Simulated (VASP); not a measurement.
Relaxed, unreconstructed slabs of Si (diamond). The top atoms of the (110) slab stay level with each other: its surface chains aren't buckled, though buckling would lower the energy and could change that face's place in the order. These are r2SCAN meta-GGA, VASP's PBE PAW potentials (set 64) (plane waves; VASP 6.6.1) values and carry that method's errors.

Slab and bulk use different k-meshes, so the surface energy is good to a few per cent at best.

Question: Order the faces (100) [8 atoms], (111) [6 atoms], (110) [12 atoms] by surface energy, lowest first.

Answer: (111) [6 atoms] (1.68 J/m²), (110) [12 atoms] (1.95 J/m²), (100) [8 atoms] (2.42 J/m²)

Runs of the series that failed, ran out of time, didn't relax or are held back are left out, and each face is given by its thickest slab.

The cell is a thin slab with vacuum, built from Si (diamond).
